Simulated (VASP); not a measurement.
Si (space group Ia-3): the measured cell of entry 9011056 of the Crystallography Open Database is

```cif
data_Si8
_chemical_formula_sum 'Si8'
_space_group_name_H-M_alt 'P 1'
_space_group_IT_number 1
_cell_length_a 5.74694
_cell_length_b 5.74694
_cell_length_c 5.74694
_cell_angle_alpha 109.471
_cell_angle_beta 109.471
_cell_angle_gamma 109.471
loop_
_space_group_symop_operation_xyz
  'x, y, z'
loop_
_atom_site_label
_atom_site_type_symbol
_atom_site_fract_x
_atom_site_fract_y
_atom_site_fract_z
_atom_site_occupancy
Si1 Si 0.20060 0.20060 0.20060 1
Si2 Si 0.50000 0.00000 0.29940 1
Si3 Si 0.29940 0.50000 0.00000 1
Si4 Si 0.00000 0.29940 0.50000 1
Si5 Si 0.79940 0.79940 0.79940 1
Si6 Si 0.50000 0.00000 0.70060 1
Si7 Si 0.70060 0.50000 0.00000 1
Si8 Si 0.00000 0.70060 0.50000 1
```

The numbers are results of PBE GGA with D3 dispersion (Becke-Johnson damping), VASP's PBE PAW potentials (set 64) (plane waves; VASP), not measurements. Run with 400 eV cut-off, 8×8×8 Γ-centred mesh, tetrahedra with Blöchl corrections, potentials Si.

The calculation is for a static lattice at zero pressure; the measurement, whose temperature isn't given here, holds thermal and zero-point expansion. The entry's conditions were not checked, so it may have been measured under pressure.

Problem. How far does the relaxed conventional cell lie from the measured one?

Solution. 
```csv
,measured,computed,difference
a (Å),6.636,6.585,-0.8 %
V (Å³/atom),18.26,17.85,-2.3 %
```

The structure comes from a measured Si entry (Ia-3) of the Crystallography Open Database, whose conditions weren't checked. It was relaxed first. Symmetry was kept, so distortions that lower it aren't found.
